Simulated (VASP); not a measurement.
OSZICAR of a VASP run on AlB₂ (AlB2 type):

OSZICAR:
```
       N       E                     dE             d eps       ncg     rms          rms(c)
DAV:   1    -0.247428210037E+00   -0.24743E+00   -0.40020E+03  1336   0.901E+02
DAV:   2    -0.252406321350E+02   -0.24993E+02   -0.24026E+02  1848   0.130E+02
DAV:   3    -0.255380629993E+02   -0.29743E+00   -0.29164E+00  1648   0.166E+01
DAV:   4    -0.255391213883E+02   -0.10584E-02   -0.10587E-02  1960   0.808E-01
DAV:   5    -0.255391218741E+02   -0.48587E-06   -0.48608E-06  1776   0.157E-02    0.615E+00
DAV:   6    -0.228567048466E+02    0.26824E+01   -0.41609E+00  1512   0.142E+01    0.295E+00
DAV:   7    -0.227341918951E+02    0.12251E+00   -0.84273E-01  1376   0.106E+01    0.125E+00
DAV:   8    -0.227949012023E+02   -0.60709E-01   -0.51589E-01  1680   0.843E+00    0.522E-01
DAV:   9    -0.226191154337E+02    0.17579E+00   -0.61039E-01  1288   0.111E+01    0.384E-01
DAV:  10    -0.228128561277E+02   -0.19374E+00   -0.53723E-01  1304   0.111E+01    0.300E-01
DAV:  11    -0.228130274055E+02   -0.17128E-03   -0.99331E-04  2072   0.364E-01    0.269E-01
DAV:  12    -0.228140073072E+02   -0.97990E-03   -0.41562E-03  1352   0.860E-01    0.302E-01
DAV:  13    -0.228027810863E+02    0.11226E-01   -0.31346E-02  1432   0.211E+00    0.675E-01
DAV:  14    -0.227979845080E+02    0.47966E-02   -0.53546E-03  1416   0.117E+00    0.141E+00
DAV:  15    -0.228171251126E+02   -0.19141E-01   -0.38989E-02  1392   0.203E+00    0.333E-01
DAV:  16    -0.228165935894E+02    0.53152E-03   -0.21162E-02  1376   0.209E+00    0.445E-01
DAV:  17    -0.228158425219E+02    0.75107E-03   -0.10648E-02  1288   0.123E+00    0.244E-01
DAV:  18    -0.228168782235E+02   -0.10357E-02   -0.28999E-03  1360   0.653E-01    0.123E-01
DAV:  19    -0.228168542475E+02    0.23976E-04   -0.98206E-05  1632   0.163E-01    0.106E-01
DAV:  20    -0.228168664778E+02   -0.12230E-04   -0.63730E-06  1544   0.459E-02    0.709E-02
DAV:  21    -0.228168653097E+02    0.11681E-05   -0.54086E-05  1384   0.114E-01    0.149E-02
DAV:  22    -0.228168740847E+02   -0.87750E-05   -0.14634E-05  1424   0.536E-02    0.178E-02
DAV:  23    -0.228168731659E+02    0.91879E-06   -0.41338E-06  1384   0.298E-02
   1 F= -.22816873E+02 E0= -.22816655E+02  d E =-.228169E+02
       N       E                     dE             d eps       ncg     rms          rms(c)
DAV:   1    -0.228185404322E+02   -0.16663E-02   -0.56493E-02  1832   0.253E+00    0.166E-01
DAV:   2    -0.228185047566E+02    0.35676E-04   -0.52656E-03  1464   0.100E+00    0.943E-02
DAV:   3    -0.228185692768E+02   -0.64520E-04   -0.14953E-03  1616   0.586E-01    0.458E-02
DAV:   4    -0.228190096827E+02   -0.44041E-03   -0.20795E-03  1360   0.662E-01    0.188E-02
DAV:   5    -0.228185940371E+02    0.41565E-03   -0.17963E-03  1344   0.613E-01    0.978E-03
DAV:   6    -0.228185872134E+02    0.68237E-05   -0.27365E-04  1440   0.238E-01    0.869E-03
DAV:   7    -0.228185774756E+02    0.97378E-05   -0.62316E-06  1640   0.367E-02    0.844E-03
DAV:   8    -0.228185770273E+02    0.44833E-06   -0.43825E-06  1408   0.309E-02
   2 F= -.22818577E+02 E0= -.22818360E+02  d E =-.170386E-02
       N       E                     dE             d eps       ncg     rms          rms(c)
DAV:   1    -0.228189210888E+02   -0.34361E-03   -0.48785E-03  1832   0.744E-01    0.501E-02
DAV:   2    -0.228189053935E+02    0.15695E-04   -0.48928E-04  1440   0.311E-01    0.274E-02
DAV:   3    -0.228189392768E+02   -0.33883E-04   -0.12397E-04  1592   0.175E-01    0.129E-02
DAV:   4    -0.228189215772E+02    0.17700E-04   -0.24701E-04  1360   0.227E-01    0.608E-03
DAV:   5    -0.228189128652E+02    0.87120E-05   -0.12009E-04  1336   0.157E-01    0.251E-03
DAV:   6    -0.228189262064E+02   -0.13341E-04   -0.21983E-05  1520   0.654E-02    0.246E-03
DAV:   7    -0.228189276814E+02   -0.14750E-05   -0.91730E-08   784   0.351E-03    0.250E-03
DAV:   8    -0.228189277724E+02   -0.90962E-07   -0.78885E-09   712   0.122E-03
   3 F= -.22818928E+02 E0= -.22818674E+02  d E =-.205461E-02
       N       E                     dE             d eps       ncg     rms          rms(c)
DAV:   1    -0.228194699900E+02   -0.54231E-03   -0.82496E-03  1744   0.916E-01    0.645E-02
DAV:   2    -0.228195132522E+02   -0.43262E-04   -0.12935E-03  1312   0.550E-01    0.393E-02
DAV:   3    -0.228197611546E+02   -0.24790E-03   -0.26118E-03  1336   0.696E-01    0.155E-02
DAV:   4    -0.228193847655E+02    0.37639E-03   -0.87914E-04  1312   0.392E-01    0.924E-03
DAV:   5    -0.228193894694E+02   -0.47039E-05   -0.43825E-05  1568   0.809E-02    0.594E-03
DAV:   6    -0.228194104724E+02   -0.21003E-04   -0.36466E-05  1296   0.978E-02    0.447E-03
DAV:   7    -0.228193922155E+02    0.18257E-04   -0.46845E-05  1328   0.100E-01    0.256E-03
DAV:   8    -0.228193860814E+02    0.61341E-05   -0.18004E-05  1328   0.677E-02    0.113E-03
DAV:   9    -0.228193872121E+02   -0.11308E-05   -0.43304E-07  1000   0.976E-03    0.282E-04
DAV:  10    -0.228193865907E+02    0.62145E-06   -0.46600E-08   720   0.316E-03
   4 F= -.22819387E+02 E0= -.22819186E+02  d E =-.458818E-03
       N       E                     dE             d eps       ncg     rms          rms(c)
DAV:   1    -0.228195901211E+02   -0.20291E-03   -0.28210E-02  1744   0.169E+00    0.114E-01
DAV:   2    -0.228196761831E+02   -0.86062E-04   -0.47277E-03  1320   0.104E+00    0.692E-02
DAV:   3    -0.228204625321E+02   -0.78635E-03   -0.94798E-03  1320   0.130E+00    0.253E-02
DAV:   4    -0.228191721058E+02    0.12904E-02   -0.39245E-03  1320   0.822E-01    0.134E-02
DAV:   5    -0.228191467647E+02    0.25341E-04   -0.11958E-04  1616   0.139E-01    0.852E-03
DAV:   6    -0.228191902279E+02   -0.43463E-04   -0.11846E-04  1320   0.166E-01    0.658E-03
DAV:   7    -0.228191659025E+02    0.24325E-04   -0.11815E-04  1328   0.164E-01    0.365E-03
DAV:   8    -0.228191488839E+02    0.17019E-04   -0.44846E-05  1296   0.106E-01    0.206E-03
DAV:   9    -0.228191503116E+02   -0.14277E-05   -0.20393E-06  1488   0.211E-02    0.450E-04
DAV:  10    -0.228191492850E+02    0.10266E-05   -0.12049E-07   720   0.510E-03    0.122E-04
DAV:  11    -0.228191498071E+02   -0.52214E-06   -0.33044E-08   712   0.289E-03
   5 F= -.22819150E+02 E0= -.22818956E+02  d E =-.222035E-03
       N       E                     dE             d eps       ncg     rms          rms(c)
DAV:   1    -0.228197041633E+02   -0.55488E-03   -0.12535E-02  1728   0.113E+00    0.750E-02
DAV:   2    -0.228197562111E+02   -0.52048E-04   -0.20985E-03  1304   0.696E-01    0.456E-02
DAV:   3    -0.228200632369E+02   -0.30703E-03   -0.43159E-03  1304   0.887E-01    0.171E-02
DAV:   4    -0.228195253519E+02    0.53789E-03   -0.18633E-03  1304   0.582E-01    0.799E-03
DAV:   5    -0.228195162285E+02    0.91234E-05   -0.64353E-05  1544   0.104E-01    0.513E-03
DAV:   6    -0.228195217187E+02   -0.54902E-05   -0.51199E-05  1320   0.111E-01    0.395E-03
DAV:   7    -0.228195268454E+02   -0.51267E-05   -0.57693E-05  1312   0.115E-01    0.259E-03
DAV:   8    -0.228195174921E+02    0.93533E-05   -0.18022E-05  1296   0.672E-02    0.119E-03
DAV:   9    -0.228195151774E+02    0.23147E-05   -0.77870E-07  1328   0.133E-02    0.185E-04
DAV:  10    -0.228195162374E+02   -0.10601E-05   -0.18034E-07   696   0.650E-03    0.144E-04
DAV:  11    -0.228195158761E+02    0.36135E-06   -0.35266E-08   664   0.305E-03
   6 F= -.22819516E+02 E0= -.22819364E+02  d E =-.588104E-03
```

Task: Which electronic solver shows in the log?

Result: It is blocked Davidson (ALGO = Normal, or the opening steps of other solvers). The INCAR had ALGO = Normal.

Task: Can the final energy be trusted as converged?

Result: The calculation finished and met its thresholds. It stopped with EDIFF = 1E-6, NELM = 100, NSW = 60 and EDIFFG = -0.02 after 6 ionic steps (SCAN meta-GGA, plane waves, VASP's PBE PAW potentials (set 64)).

The compound is AlB2 in the AlB2 type structure. This run relaxes it. Symmetry was kept, so distortions that lower it aren't found. The start is the result of an earlier pass. The electron count is odd and the run is not spin-polarised, which forces a metal.
